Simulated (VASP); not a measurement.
# RuF3 (Pm-3m) in VASP: single point with PBE

Aim: the single point of RuF3 with PBE.

All numbers are computed with VASP 6.6.1; they aren't measurements. Logs are shortened: lines on timing, memory, paths and dates and some standing lists are left out, and cuts for length are marked.

### 1 The cell of the first run

It takes space group Pm-3m (No. 221, cubic). The conventional cell has a = 4.044 Å, b = 4.044 Å, c = 4.044 Å, α = 90.00°, β = 90.00°, γ = 90.00°. Ru (site symmetry m-3m) has 6 F at 2.02 Å within 2.7 Å. F (site symmetry 4/mmm) has 2 Ru at 2.02 Å within 2.7 Å.

### 2 Single point, PBE, collinear spin, ferromagnetic start

Contents of INCAR:

```
SYSTEM = RuF3
ALGO     = Normal         ! electronic algorithm
EDIFF    = 1E-6           ! SCF threshold, eV
ENCUT    = 600            ! plane-wave cutoff, eV
GGA      = PE             ! functional
GGA_COMPAT= .False.      
ISIF     = 2              ! what is computed and relaxed
ISMEAR   = -1             ! smearing method
ISPIN    = 2              ! spin polarisation
LASPH    = .True.         ! aspherical terms in the spheres
LCHARG   = .True.         ! write CHGCAR
LELF     = .True.         ! ELF
LMAXMIX  = 4              ! l up to which the mixer works
LORBIT   = 11             ! projections on sites
LREAL    = .False.        ! projectors in reciprocal space
LVHAR    = .True.       
LWAVE    = .False.        ! write WAVECAR
MAGMOM   = 5 0 0 0        ! initial moments
NBANDS   = 30             ! bands
NELM     = 200            ! most SCF steps
PREC     = Accurate       ! precision mode
SIGMA    = 0.1            ! smearing width, eV
```

Contents of KPOINTS:

```
k-points
0
Gamma
  6 6 6
  0 0 0
```

Contents of POSCAR:

```
RuF3
1.0
    4.0443738800      0.0000000000      0.0000000000
    0.0000000000      4.0443738800      0.0000000000
    0.0000000000      0.0000000000      4.0443738800
Ru F
1 3
Direct
    0.0000000000      0.0000000000      0.0000000000
    0.5000000000      0.0000000000      0.0000000000
    0.0000000000      0.5000000000      0.0000000000
    0.0000000000      0.0000000000      0.5000000000
```

Potentials or basis: VASP PAW PBE potentials, release 64 (Ru_pv, F).

Command:

```bash
$ cat potpaw_PBE.64/Ru_pv/POTCAR potpaw_PBE.64/F/POTCAR > POTCAR
$ mpirun -np 1 vasp_std > vasp.out
```

OUTCAR:

```text
SYSTEM = RuF3
   EDIFF = 1E-6
   ENCUT = 600
   GGA = PE
   ISIF = 2
   ISMEAR = -1
   ISPIN = 2
   LASPH = .True.
   LORBIT = 11
   LREAL = .False.
   NELM = 200
   PREC = Accurate

 ion  position               nearest neighbor table
   1  0.000  0.000  0.000-   2 2.02   3 2.02   4 2.02   4 2.02   3 2.02   2 2.02
   2  0.500  0.000  0.000-   1 2.02   1 2.02
   3  0.000  0.500  0.000-   1 2.02   1 2.02
   4  0.000  0.000  0.500-   1 2.02   1 2.02

  LATTYP: Found a simple cubic cell.
 ALAT       =     4.0443738800

  Lattice vectors:

 A1 = (   4.0443738800,   0.0000000000,   0.0000000000)
 A2 = (   0.0000000000,   4.0443738800,   0.0000000000)
 A3 = (   0.0000000000,   0.0000000000,   4.0443738800)

Analysis of symmetry for initial positions (statically):
=====================================================================
 Subroutine PRICEL returns:
 Original cell was already a primitive cell.

 Routine SETGRP: Setting up the symmetry group for a
 simple cubic supercell.

 Subroutine GETGRP returns: Found 48 space group operations
 (whereof 48 operations were pure point group operations)
 out of a pool of 48 trial point group operations.

The static configuration has the point symmetry O_h .

Analysis of symmetry for dynamics (positions and initial velocities):
=====================================================================
 Subroutine PRICEL returns:
 Original cell was already a primitive cell.

 Routine SETGRP: Setting up the symmetry group for a
 simple cubic supercell.

 Subroutine GETGRP returns: Found 48 space group operations
 (whereof 48 operations were pure point group operations)
 out of a pool of 48 trial point group operations.

The dynamic configuration has the point symmetry O_h .

Analysis of structural, dynamic, and magnetic symmetry:
=====================================================================
 Subroutine PRICEL returns:
 Original cell was already a primitive cell.

 Routine SETGRP: Setting up the symmetry group for a
 simple cubic supercell.

 Subroutine GETGRP returns: Found 48 space group operations
 (whereof 48 operations were pure point group operations)
 out of a pool of 48 trial point group operations.

The overall configuration has the point symmetry O_h .

 Subroutine INISYM returns: Found 48 space group operations
 (whereof 48 operations are pure point group operations),
 and found     1 'primitive' translations

[... 116 lines left out ...]
  Thomas-Fermi vector in A             =   2.453637
   LORBIT       =     11    0 simple, 1 ext, 2 COOP (PROOUT), +10 PAW based schemes
   GGA     = PE    functional components
   LHFCALC =     F    Hartree Fock is set to
   AEXX    =    0.0000 exact exchange contribution
   IVDW    =     0    specifies the selected vdW correction
   LEPSILON=     F    determine dielectric tensor
   LRPA    =     F    only Hartree local field effects (RPA)
 spin polarized calculation
  energy-cutoff  :      600.00
  volume of cell :       66.15
 maximum number of plane-waves:      2272
   NGX = 17   NGY = 17   NGZ = 17

 number of electron      35.0000041 magnetization       1.7686320

 Free energy of the ion-electron system (eV)
  ---------------------------------------------------
  ext. energy  EPLUGINS =         0.00000000
  ---------------------------------------------------
  free energy    TOTEN  =       -20.63963053 eV

  energy without entropy =      -20.53078365  energy(sigma->0) =      -20.58520709

 E-fermi :   0.9945     XC(G=0):  -8.4594

 val. band max:        0.9674595287   @ k =   0.3333   0.3333   0.0000
 cond. band min:       1.0217866282   @ k =   0.5000   0.0000   0.0000
 fundamental gap:      0.0543270995
 Fermi energy:         0.9945442932

 spin component 1

 k-point     1 :       0.0000    0.0000    0.0000
  band No.  band energies     occupation
      1     -43.1847      1.00000
      2     -43.1846      1.00000
      3     -43.1846      1.00000
      4     -23.2823      1.00000
      5     -22.9370      1.00000
      6     -22.9370      1.00000
[... 629 lines left out ...]
     28      12.6306      0.00000
     29      12.6306      0.00000
 Fermi energy:         0.9945442932

 spin component 2

 k-point     1 :       0.0000    0.0000    0.0000
  band No.  band energies     occupation
      1     -41.9955      1.00000
      2     -41.9955      1.00000
      3     -41.9955      1.00000
      4     -23.1421      1.00000
      5     -22.7887      1.00000
      6     -22.7887      1.00000
[... 629 lines left out ...]
     28      12.7225      0.00000
     29      13.0092      0.00000
 [bands above 29 left out]

------------------------ aborting loop because EDIFF is reached ----------------------------------------

  FORCE on cell =-STRESS in cart. coord.  units (eV):
  Direction    XX          YY          ZZ          XY          YZ          ZX
  --------------------------------------------------------------------------------------
  -------------------------------------------------------------------------------------
  Total       -0.6864162     -0.6864162     -0.6864162      0.0000000      0.0000000     -0.0000000
  in kB      -16.6243321    -16.6243321    -16.6243321      0.0000000      0.0000000     -0.0000000
  external PRESSURE =     -16.6243321 kB  Pullay stress =       0.0000000 kB

 VOLUME and BASIS-vectors are now :
 -----------------------------------------------------------------------------
  energy-cutoff  :      600.00
  volume of cell :       66.15
      direct lattice vectors                 reciprocal lattice vectors
     4.044373880  0.000000000  0.000000000     0.247257061  0.000000000  0.000000000
     0.000000000  4.044373880  0.000000000     0.000000000  0.247257061  0.000000000
     0.000000000  0.000000000  4.044373880     0.000000000  0.000000000  0.247257061

 POSITION                                       TOTAL-FORCE (eV/Angst)
 -----------------------------------------------------------------------------------
      0.00000      0.00000      0.00000         0.000000      0.000000      0.000000
      2.02219      0.00000      0.00000         0.000000      0.000000      0.000000
      0.00000      2.02219      0.00000         0.000000      0.000000      0.000000
      0.00000      0.00000      2.02219         0.000000      0.000000      0.000000
 -----------------------------------------------------------------------------------
    total drift:                                0.000000      0.000000     -0.000000

  FREE ENERGIE OF THE ION-ELECTRON SYSTEM (eV)
  ---------------------------------------------------
  free  energy   TOTEN  =       -20.6396305301 eV

  energy  without entropy=      -20.5307836505  energy(sigma->0) =      -20.58520709

 total charge

# of ion       s       p       d       tot
------------------------------------------
    1        0.220   6.198   5.702  12.121
    2        1.730   4.336   0.000   6.066
    3        1.730   4.336   0.000   6.066
    4        1.730   4.336   0.000   6.066
--------------------------------------------------
tot          5.410  19.208   5.702  30.320

 magnetization (x)

# of ion       s       p       d       tot
------------------------------------------
    1        0.007   0.008   1.479   1.494
    2        0.005   0.066   0.000   0.071
    3        0.005   0.066   0.000   0.071
    4        0.005   0.066   0.000   0.071
--------------------------------------------------
tot          0.021   0.207   1.479   1.707
```

OSZICAR:

```text
N       E                     dE             d eps       ncg     rms          rms(c)
DAV:   1     0.336923585480E+03    0.33692E+03   -0.21338E+04  2400   0.126E+03
DAV:   2    -0.848029956463E+01   -0.34540E+03   -0.33121E+03  2674   0.357E+02
DAV:   3    -0.231374801013E+02   -0.14657E+02   -0.14562E+02  2912   0.758E+01
DAV:   4    -0.232381598247E+02   -0.10068E+00   -0.10066E+00  2626   0.683E+00
DAV:   5    -0.232387890125E+02   -0.62919E-03   -0.62919E-03  2796   0.528E-01    0.319E+01
DAV:   6    -0.203956605890E+02    0.28431E+01   -0.10159E+01  2502   0.260E+01    0.136E+01
DAV:   7    -0.206095472794E+02   -0.21389E+00   -0.10190E+00  2438   0.891E+00    0.932E+00
DAV:   8    -0.206167116529E+02   -0.71644E-02   -0.24484E-01  2538   0.378E+00    0.283E+00
DAV:   9    -0.206396394340E+02   -0.22928E-01   -0.33884E-02  2448   0.150E+00    0.118E+00
DAV:  10    -0.206396881025E+02   -0.48668E-04   -0.85492E-03  2496   0.655E-01    0.557E-01
DAV:  11    -0.206396866731E+02    0.14294E-05   -0.50376E-04  2650   0.171E-01    0.172E-01
DAV:  12    -0.206396448832E+02    0.41790E-04   -0.86975E-05  2610   0.675E-02    0.870E-02
DAV:  13    -0.206396343726E+02    0.10511E-04   -0.31192E-05  2490   0.445E-02    0.459E-02
DAV:  14    -0.206396324390E+02    0.19336E-05   -0.12874E-05  2490   0.269E-02    0.120E-02
DAV:  15    -0.206396309358E+02    0.15032E-05   -0.15423E-06  2150   0.942E-03    0.759E-03
DAV:  16    -0.206396305301E+02    0.40577E-06   -0.71194E-07  1932   0.590E-03
   1 F= -.20639631E+02 E0= -.20585207E+02  d E =-.108847E+00  mag=     1.7686
```

stdout:

```text
POSCAR found type information on POSCAR RuF
 POSCAR found :  2 types and       4 ions
 scaLAPACK will be used
 LDA part: xc-table for (Slater+PW92), standard interpolation
 POSCAR, INCAR and KPOINTS ok, starting setup
 FFT: planning ... GRIDC
 FFT: planning ... GRID_SOFT
 FFT: planning ... GRID
 WAVECAR not read
 entering main loop
```

It took 42 s on 1 thread of Intel Xeon (Emerald Rapids), shared host; peak memory 0.24 GiB.

Results:

| Property | Result |
| --- | --- |
| Free energy | -20.6396 eV |
| Pressure | -1.7 GPa |
| Net moment | 1.77 μB per cell |
| Site moments | Ru +1.49; F +0.07 μB |
| Valence electrons inside the program's atomic spheres | Ru 12.12; F 6.07 |

Caveat: an empty level that is flat over the whole mesh can mark a ghost state of the potentials, or a narrow d or f band.
